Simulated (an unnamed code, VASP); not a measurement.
# Ta (Ta(110)-(2x1) missing row) in two plane-wave programs, part 3 of 3

Wanted: the spread between two codes on one cell, functional and k mesh. Of the first pair: The structure shown is the start of the unnamed-code relaxation below; VASP solves that cell, so the two are compared at the walk's first step.

VASP 6.6.1 and the unnamed code.

So far. Step 5 (unnamed code: relaxation, PBE): This is the run of step 2 again, met here at its other cell. Step 7 (Comparison): The forces differ by 3.4 meV/Å r.m.s., which is 1.4 % of the r.m.s. force of 0.234 eV/Å (both taken over all components). Where the cell holds vacuum, a pressure given here is an average over it and none of the material.

### Step 8. The unnamed code: single point, PBE, pair 3

Level of this step: the unnamed code beside VASP: Kohn-Sham DFT, plane waves, PBE (unnamed code).

A single point takes one fixed geometry, so differences don't come from the geometry; what else differs is listed under the comparison.

The cell is taken from a series of runs on this material, whose earlier steps may have relaxed, scaled, displaced or heated it; both programs get it as it stands.

Contents of input.yaml:

```yaml
crystal:
  lattice:
    - [5.7330881731, 0.0, 0.0]
    - [0.9555146955, 2.7026036829, 0.0]
    - [0.0, 0.0, 24.0215703372]
  atoms:
    - { symbol: Ta, position: [0.0, 0.0, 0.3538486402] }
    - { symbol: Ta, position: [0.5, 0.0, 0.3538486402] }
    - { symbol: Ta, position: [0.25, 0.5, 0.4512828801] }
    - { symbol: Ta, position: [0.75, 0.5, 0.4512828801] }
    - { symbol: Ta, position: [-0.0057266208, 0.0459134694, 0.549458795] }
    - { symbol: Ta, position: [0.5057266208, -0.0459134694, 0.549458795] }
    - { symbol: Ta, position: [0.25, 0.5, 0.6328042972] }
kpoints:
  mp_grid: { grid: [12, 22, 1] }
hamiltonian:
  xc: pbe
scf:
  occupations: { method: fermi_dirac, width: 0.05 }
  convergence: { dr2_threshold: 1.0e-09 }
  n_extra_bands: 17
efield:
  axis: 3
  dipole_correction: true
  ramp_position: 0.97
  ramp_width: 0.06
output:
  band_densities:
    - { e_range: [-0.1, 0] }
    - { e_range: [-0.5, 0] }
    - { e_range: [-1.0, 0] }
    - { e_range: [0, 0.1] }
    - { e_range: [0, 0.5] }
    - { e_range: [0, 1.0] }
    - { e_range: [-2.0, -1.8] }
    - { e_range: [-1.8, -1.6] }
    - { e_range: [-1.6, -1.4] }
    - { e_range: [-1.4, -1.2] }
    - { e_range: [-1.2, -1.0] }
    - { e_range: [-1.0, -0.8] }
    - { e_range: [-0.8, -0.6] }
    - { e_range: [-0.6, -0.4] }
    - { e_range: [-0.4, -0.2] }
    - { e_range: [-0.2, 0.0] }
    - { e_range: [0.0, 0.2] }
    - { e_range: [0.2, 0.4] }
    - { e_range: [0.4, 0.6] }
    - { e_range: [0.6, 0.8] }
    - { e_range: [0.8, 1.0] }
    - { e_range: [1.0, 1.2] }
    - { e_range: [1.2, 1.4] }
    - { e_range: [1.4, 1.6] }
    - { e_range: [1.6, 1.8] }
    - { e_range: [1.8, 2.0] }
  band_residual_tolerance: 0.0001
  dos: { projected: true, e_range: [-5, 4] }
  write_potential: true
  write_density: true
  volumetric_format: npy
```

Launch:

```
$ dft run input.yaml --threads 4 --pin off --max-ram 6144MiB --backend cpu --events-out ev --progress --plain --runs-dir out
```

Numbers of over 12 decimals in the logs are rounded to 6 here.

Output:

```text
[...]
Crystal: 7 atoms, lattice volume = 372.197 Å³
Basis set: ecut = 420 eV, 7281 PW (Γ)
Bands: 63, of which v1, the nominal top of the filled ones, is band 46 counted from 1 (45 counted from 0)
Symmetry: 2 space group operations
[...]
k-points: 134 of 264
[...]
e_range: [1.2, 1.4]                           1.257576             3.4e-5           0
  e_range: [1.4, 1.6]                           1.477273             3.5e-5           0
  e_range: [1.6, 1.8]                           1.083333             3.5e-5           0
  e_range: [1.8, 2]                             1.174242             3.5e-5           0
[key lines of the parts left out:]
SCF converged after 10 iterations
Free energy (F): -69520.056362 eV
Fermi energy:    3.675797 eV
Dipole field:    D = 0.044970 V/Å  (p = 0.092499 e·Å, saw-weighted, corrected)
Work function:   Φ+ = 3.7555 eV   Φ− = 4.8357 eV
```

Elapsed: 29 s, on 4 threads of AMD EPYC 9R45 (Zen 5), shared host; peak memory 3.2 GiB.

### Step 9. VASP: single point, PBE, pair 3

The same cell, functional, mesh and smearing now go to VASP, with its own data sets.

Contents of INCAR:

```
SYSTEM = Ta
PREC = Accurate
ENCUT = 400
EDIFF = 1E-06
NELM = 120
ISMEAR = -1
SIGMA = 0.05
LREAL = .FALSE.
ALGO = Normal
GGA = PE
NBANDS = 47
LASPH = .TRUE.
LORBIT = 11
LWAVE = .FALSE.
LCHARG = .FALSE.
ISIF = 2
LDIPOL = .TRUE.
IDIPOL = 3
DIPOL = 0.5 0.5 0.477
LVHAR = .TRUE.
GGA_COMPAT = .FALSE.
NELMDL = -8
KPAR = 2
```

Contents of POSCAR:

```
Ta
1.0
    5.7330881731      0.0000000000      0.0000000000
    0.9555146955      2.7026036829      0.0000000000
    0.0000000000      0.0000000000     24.0215703372
Ta
7
Direct
    1.0000000000      0.0000000000      0.3538486402
    0.5000000000      0.0000000000      0.3538486402
    0.2500000000      0.5000000000      0.4512828801
    0.7500000000      0.5000000000      0.4512828801
    0.9942733792      0.0459134694      0.5494587950
    0.5057266208      0.9540865306      0.5494587950
    0.2500000000      0.5000000000      0.6328042972
```

Contents of KPOINTS:

```
Automatic mesh
0
Gamma
12 22 1
0 0 0
```

Potentials, in the order of the species: Ta_pv (PBE family, release 64).

Launch:

```
$ mpirun -np 2 vasp_std
```

Output:

```text
[banner, memory and clock lines left out]
running    2 mpi-ranks, on    1 nodes
[...]
LDA part: xc-table for (Slater+PW92), standard interpolation
 POSCAR, INCAR and KPOINTS ok, starting setup
[...]
entering main loop
       N       E                     dE             d eps       ncg     rms          rms(c)
DAV:   1     0.545630675439E+03    0.54563E+03   -0.39065E+04 16196   0.116E+03
DAV:   2    -0.551839325259E+02   -0.60081E+03   -0.58845E+03 14918   0.341E+02
DAV:   3    -0.825117023560E+02   -0.27328E+02   -0.26009E+02 15718   0.627E+01
DAV:   4    -0.839849064960E+02   -0.14732E+01   -0.14360E+01 17673   0.118E+01
[...]
DAV:  32    -0.770178486777E+02   -0.10254E-05   -0.12256E-07  8724   0.768E-04    0.247E-04
DAV:  33    -0.770178497939E+02   -0.11162E-05   -0.42710E-08  8370   0.514E-04    0.246E-04
DAV:  34    -0.770178502549E+02   -0.46107E-06   -0.21861E-08  8244   0.523E-04
   1 F= -.77017850E+02 E0= -.76976764E+02  d E =-.821723E-01
```

Parts of OUTCAR (step 9):

```text
  Total       -4.4717098     -4.5473975     -2.6044358     -0.2689701      0.0000000      0.0000000
  in kB      -19.2491612    -19.5749706    -11.2111938     -1.1578230      0.0000000      0.0000000
  external PRESSURE =     -16.6784419 kB  Pullay stress =       0.0000000 kB

 POSITION                                       TOTAL-FORCE (eV/Angst)
 -----------------------------------------------------------------------------------
      0.00000      0.00000      8.50000         0.058795     -0.026216      0.496982
      2.86654      0.00000      8.50000        -0.058795      0.026216      0.496982
      1.91103      1.35130     10.84052        -0.000000      0.000000     -0.659776
      4.77757      1.35130     10.84052        -0.000000      0.000000     -0.285826
      5.74413      0.12409     13.19886         0.032973     -0.006664     -0.002116
      3.81102      2.57852     13.19886        -0.032973      0.006664     -0.002116
      1.91103      1.35130     15.20095         0.000000      0.000000     -0.044131
 -----------------------------------------------------------------------------------
    total drift:                               -0.000000     -0.000000     -0.000128

  FREE ENERGIE OF THE ION-ELECTRON SYSTEM (eV)
  ---------------------------------------------------
  free  energy   TOTEN  =       -77.0178502549 eV

  energy  without entropy=      -76.9356779978  energy(sigma->0) =      -76.97676413

[... 1 part as in an earlier step ...]

[... 2 further parts left out ...]
[key lines of the parts left out:]
E-fermi :  -0.8089
```

### Step 10. Side by side

What differs besides the data sets and the points named for the pairs above, as far as they apply: the data sets hold 91 valence electrons in the unnamed code (on its default PAW (the set named soft_2) files) and 77 in VASP. Total energies have different zeros and are not compared.

The two programs side by side:

| quantity | unnamed code | VASP | difference |
| --- | --- | --- | --- |
| work function, lower of the two faces (eV) | 3.76 | 3.75 | 0.00 |
| work function, higher of the two faces (eV) | 4.84 | 4.83 | 0.00 |

Where the cell holds vacuum, a pressure given here is an average over it and none of the material.

### Step 11. Summary of results

```json
{
  "r.m.s. force difference (single point, PBE, start cell, pair 1)": "0.65 % of the r.m.s. force",
  "r.m.s. force difference (single point, PBE, relaxed atoms in a fixed cell, pair 2)": "1.4 % of the r.m.s. force",
  "difference in work function, lower of the two faces (single point, PBE, pair 3)": "0.0036 eV"
}
```

The r.m.s. force difference is 1.4 % of the r.m.s. force (single point, PBE, relaxed atoms in a fixed cell, pair 2), within the 3 % picked in this series as the mark of a large difference. The data sets hold unlike numbers of valence electrons (91 in the unnamed code and 77 in VASP), so part of the differences may come from the potentials. Pairs 2 and 3 hold one cell, so they aren't independent. Such differences can come from data sets, numerical settings and the points named under the comparisons, not from the functional's error against experiment.

[Lines on the potential files, build, host, timing and source positions are cut from VASP's logs without a mark.]

[Logs are printed without paths, hosts, clocks, repeated set-up lines and the standing remarks that a program may print on its own settings, such as how far it seeks lower states.]

[Hosts, paths, dates, database ids (printed as entryN), source tags and the programs' standing remarks are cut or masked in the printed files.]

[VASP runs that did not converge can be left out without a line of their own.]
